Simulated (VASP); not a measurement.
Output of a VASP run:

### OSZICAR
```
       N       E                     dE             d eps       ncg     rms          rms(c)
DAV:   1    -0.759291750083E+03   -0.75929E+03   -0.10149E-03  1112   0.345E-02    0.881E-02
RMM:   2    -0.759291623918E+03    0.12617E-03   -0.64704E-04  1275   0.217E-02    0.255E-02
RMM:   3    -0.759291620916E+03    0.30020E-05   -0.96903E-05  1263   0.985E-03    0.220E-02
RMM:   4    -0.759291620638E+03    0.27785E-06   -0.17056E-05  1185   0.396E-03    0.196E-02
RMM:   5    -0.759291621640E+03   -0.10020E-05   -0.24543E-06   851   0.171E-03    0.537E-03
RMM:   6    -0.759291621882E+03   -0.24133E-06   -0.26861E-06   833   0.175E-03
   1 F= -.75929162E+03 E0= -.75929162E+03  d E =-.326752E-29
```

### OUTCAR
```
------------------------ aborting loop because EDIFF is reached ----------------------------------------
  FORCE on cell =-STRESS in cart. coord.  units (eV):
  Direction    XX          YY          ZZ          XY          YZ          ZX
  --------------------------------------------------------------------------------------
  Total       -2.1590772     -2.1590776      0.5069312     -0.0000000      0.0000000     -0.0000000
  in kB       -0.9802541     -0.9802543      0.2301545     -0.0000000      0.0000000     -0.0000000
  external PRESSURE =      -0.5767846 kB  Pullay stress =       0.0000000 kB
  volume of cell :     3528.91
      direct lattice vectors                 reciprocal lattice vectors
    12.751937780  0.000000000  0.000000000     0.078419454  0.045275488  0.000000000
    -6.375968890 11.043503167  0.000000000     0.000000000  0.090550977  0.000000000
     0.000000000  0.000000000 25.058613783     0.000000000  0.000000000  0.039906437
 POSITION                                       TOTAL-FORCE (eV/Angst)
 -----------------------------------------------------------------------------------
     -0.00001      1.84059     15.97029        -0.000000      0.000000      0.018402
      1.59400      0.92029      9.08832         0.000000      0.000000     -0.018402
     -1.59400      4.60146     15.97029        -0.000000      0.000000      0.018402
      0.00001      3.68116      9.08832         0.000000      0.000000     -0.018402
     -3.18799      7.36234     15.97029        -0.000000     -0.000000      0.018402
     -1.59399      6.44204      9.08832         0.000000     -0.000000     -0.018402
     -4.78198     10.12321     15.97029        -0.000000     -0.000000      0.018402
     -3.18798      9.20292      9.08832         0.000000      0.000000     -0.018402
      3.18798      1.84059     15.97029        -0.000000     -0.000000      0.018402
      4.78198      0.92029      9.08832         0.000000      0.000000     -0.018402
      1.59399      4.60146     15.97029        -0.000000      0.000000      0.018402
      3.18799      3.68116      9.08832         0.000000     -0.000000     -0.018402
     -0.00001      7.36234     15.97029         0.000000     -0.000000      0.018402
      1.59400      6.44204      9.08832         0.000000      0.000000     -0.018402
     -1.59400     10.12321     15.97029        -0.000000     -0.000000      0.018402
      0.00001      9.20292      9.08832         0.000000      0.000000     -0.018402
      6.37596      1.84059     15.97029         0.000000      0.000000      0.018402
      7.96997      0.92029      9.08832         0.000000     -0.000000     -0.018402
      4.78197      4.60146     15.97029        -0.000000     -0.000000      0.018402
      6.37598      3.68116      9.08832         0.000000     -0.000000     -0.018402
      3.18798      7.36234     15.97029        -0.000000     -0.000000      0.018402
      4.78198      6.44204      9.08832         0.000000      0.000000     -0.018402
      1.59399     10.12321     15.97029        -0.000000      0.000000      0.018402
      3.18799      9.20292      9.08832        -0.000000     -0.000000     -0.018402
      9.56395      1.84059     15.97029        -0.000000      0.000000      0.018402
     11.15795      0.92029      9.08832         0.000000     -0.000000     -0.018402
      7.96995      4.60146     15.97029        -0.000000      0.000000      0.018402
      9.56396      3.68116      9.08832         0.000000      0.000000     -0.018402
      6.37596      7.36234     15.97029        -0.000000     -0.000000      0.018402
      7.96997      6.44204      9.08832         0.000000     -0.000000     -0.018402
      4.78197     10.12321     15.97029        -0.000000     -0.000000      0.018402
      6.37598      9.20292      9.08832         0.000000     -0.000000     -0.018402
     -0.00001      1.84059      7.51943        -0.000000     -0.000000      0.013772
      1.59400      0.92029     17.53918         0.000000      0.000000     -0.013772
      1.59400      0.92029     14.40246         0.000000      0.000000     -0.005955
     -0.00001      1.84059     10.65615        -0.000000      0.000000      0.005955
     -1.59400      4.60146      7.51943         0.000000     -0.000000      0.013772
      0.00001      3.68116     17.53918         0.000000      0.000000     -0.013772
      0.00001      3.68116     14.40246         0.000000      0.000000     -0.005955
     -1.59400      4.60146     10.65615         0.000000     -0.000000      0.005955
     -3.18799      7.36234      7.51943        -0.000000     -0.000000      0.013772
     -1.59399      6.44204     17.53918         0.000000     -0.000000     -0.013772
     -1.59399      6.44204     14.40246        -0.000000     -0.000000     -0.005955
     -3.18799      7.36234     10.65615         0.000000      0.000000      0.005955
     -4.78198     10.12321      7.51943        -0.000000      0.000000      0.013772
     -3.18798      9.20292     17.53918         0.000000      0.000000     -0.013772
     -3.18798      9.20292     14.40246        -0.000000     -0.000000     -0.005955
     -4.78198     10.12321     10.65615        -0.000000      0.000000      0.005955
      3.18798      1.84059      7.51943        -0.000000     -0.000000      0.013772
      4.78198      0.92029     17.53918         0.000000      0.000000     -0.013772
      4.78198      0.92029     14.40246        -0.000000     -0.000000     -0.005955
      3.18798      1.84059     10.65615         0.000000      0.000000      0.005955
      1.59399      4.60146      7.51943        -0.000000     -0.000000      0.013772
      3.18799      3.68116     17.53918         0.000000      0.000000     -0.013772
      3.18799      3.68116     14.40246         0.000000      0.000000     -0.005955
      1.59399      4.60146     10.65615         0.000000     -0.000000      0.005955
...
```
(Selected blocks of OUTCAR.)

**POSCAR**
```
W32S64
1
   12.7519377800     0.0000000000     0.0000000000
   -6.3759688896    11.0435031672     0.0000000000
    0.0000000000     0.0000000000    25.0586137827
W S
32 64
Direct
  0.0833330000   0.1666670000   0.6373175199
  0.1666670000   0.0833330000   0.3626824801
  0.0833330000   0.4166670000   0.6373175199
  0.1666670000   0.3333330000   0.3626824801
  0.0833330000   0.6666670000   0.6373175199
  0.1666670000   0.5833330000   0.3626824801
  0.0833330000   0.9166670000   0.6373175199
  0.1666670000   0.8333330000   0.3626824801
  0.3333330000   0.1666670000   0.6373175199
  0.4166670000   0.0833330000   0.3626824801
  0.3333330000   0.4166670000   0.6373175199
  0.4166670000   0.3333330000   0.3626824801
  0.3333330000   0.6666670000   0.6373175199
  0.4166670000   0.5833330000   0.3626824801
  0.3333330000   0.9166670000   0.6373175199
  0.4166670000   0.8333330000   0.3626824801
  0.5833330000   0.1666670000   0.6373175199
  0.6666670000   0.0833330000   0.3626824801
  0.5833330000   0.4166670000   0.6373175199
  0.6666670000   0.3333330000   0.3626824801
  0.5833330000   0.6666670000   0.6373175199
  0.6666670000   0.5833330000   0.3626824801
  0.5833330000   0.9166670000   0.6373175199
  0.6666670000   0.8333330000   0.3626824801
  0.8333330000   0.1666670000   0.6373175199
  0.9166670000   0.0833330000   0.3626824801
  0.8333330000   0.4166670000   0.6373175199
  0.9166670000   0.3333330000   0.3626824801
  0.8333330000   0.6666670000   0.6373175199
  0.9166670000   0.5833330000   0.3626824801
  0.8333330000   0.9166670000   0.6373175199
  0.9166670000   0.8333330000   0.3626824801
  0.0833330000   0.1666670000   0.3000737976
  0.1666670000   0.0833330000   0.6999262024
  0.1666670000   0.0833330000   0.5747510120
  0.0833330000   0.1666670000   0.4252489880
  0.0833330000   0.4166670000   0.3000737976
  0.1666670000   0.3333330000   0.6999262024
  0.1666670000   0.3333330000   0.5747510120
  0.0833330000   0.4166670000   0.4252489880
  0.0833330000   0.6666670000   0.3000737976
  0.1666670000   0.5833330000   0.6999262024
  0.1666670000   0.5833330000   0.5747510120
  0.0833330000   0.6666670000   0.4252489880
  0.0833330000   0.9166670000   0.3000737976
  0.1666670000   0.8333330000   0.6999262024
  0.1666670000   0.8333330000   0.5747510120
  0.0833330000   0.9166670000   0.4252489880
  0.3333330000   0.1666670000   0.3000737976
  0.4166670000   0.0833330000   0.6999262024
  0.4166670000   0.0833330000   0.5747510120
  0.3333330000   0.1666670000   0.4252489880
  0.3333330000   0.4166670000   0.3000737976
  0.4166670000   0.3333330000   0.6999262024
  0.4166670000   0.3333330000   0.5747510120
  0.3333330000   0.4166670000   0.4252489880
  0.3333330000   0.6666670000   0.3000737976
  0.4166670000   0.5833330000   0.6999262024
  0.4166670000   0.5833330000   0.5747510120
  0.3333330000   0.6666670000   0.4252489880
  0.3333330000   0.9166670000   0.3000737976
  0.4166670000   0.8333330000   0.6999262024
  0.4166670000   0.8333330000   0.5747510120
  0.3333330000   0.9166670000   0.4252489880
  0.5833330000   0.1666670000   0.3000737976
  0.6666670000   0.0833330000   0.6999262024
  0.6666670000   0.0833330000   0.5747510120
  0.5833330000   0.1666670000   0.4252489880
  0.5833330000   0.4166670000   0.3000737976
  0.6666670000   0.3333330000   0.6999262024
  0.6666670000   0.3333330000   0.5747510120
  0.5833330000   0.4166670000   0.4252489880
  0.5833330000   0.6666670000   0.3000737976
  0.6666670000   0.5833330000   0.6999262024
  0.6666670000   0.5833330000   0.5747510120
  0.5833330000   0.6666670000   0.4252489880
  0.5833330000   0.9166670000   0.3000737976
  0.6666670000   0.8333330000   0.6999262024
  0.6666670000   0.8333330000   0.5747510120
  0.5833330000   0.9166670000   0.4252489880
  0.8333330000   0.1666670000   0.3000737976
  0.9166670000   0.0833330000   0.6999262024
  0.9166670000   0.0833330000   0.5747510120
  0.8333330000   0.1666670000   0.4252489880
  0.8333330000   0.4166670000   0.3000737976
  0.9166670000   0.3333330000   0.6999262024
  0.9166670000   0.3333330000   0.5747510120
  0.8333330000   0.4166670000   0.4252489880
  0.8333330000   0.6666670000   0.3000737976
  0.9166670000   0.5833330000   0.6999262024
  0.9166670000   0.5833330000   0.5747510120
  0.8333330000   0.6666670000   0.4252489880
  0.8333330000   0.9166670000   0.3000737976
  0.9166670000   0.8333330000   0.6999262024
  0.9166670000   0.8333330000   0.5747510120
  0.8333330000   0.9166670000   0.4252489880
```

**Question.** Reconstruct the remaining input files.

**Answer.** One answer among several that fit: the input of the run itself, PBE GGA, plane waves, VASP's PBE PAW potentials (set 64).

**INCAR**
```
EDIFF = 1E-6   ! SCF stop (eV)
LCHARG = F
SYSTEM = W32S64
PREC = Normal
ENCUT = 400
ALGO = Fast   ! Davidson, then RMM-DIIS
NELM = 100
LREAL = Auto
NELMIN = 4
LORBIT = 11
SYMPREC = 1E-4
LASPH = T   ! aspherical one-centre terms
LVHAR = T
LMAXMIX = 6
GGA = PE   ! PBE
LWAVE = F
ISMEAR = 0   ! Gaussian
SIGMA = 0.05   ! width (eV)
```

**KPOINTS**
```
Regular mesh
0
G
 1 1 1
0 0 0
```

POTCAR, in this order: W_sv S (PBE.64 set). Program: vasp_gam. Read from the step before: WAVECAR.

The supercell is sampled at Γ alone, which is coarse: total energies, pressure and levels can be off, energies of defects by several tenths of an eV.

The cell is a supercell, built from a database entry that may be metastable or hypothetical.
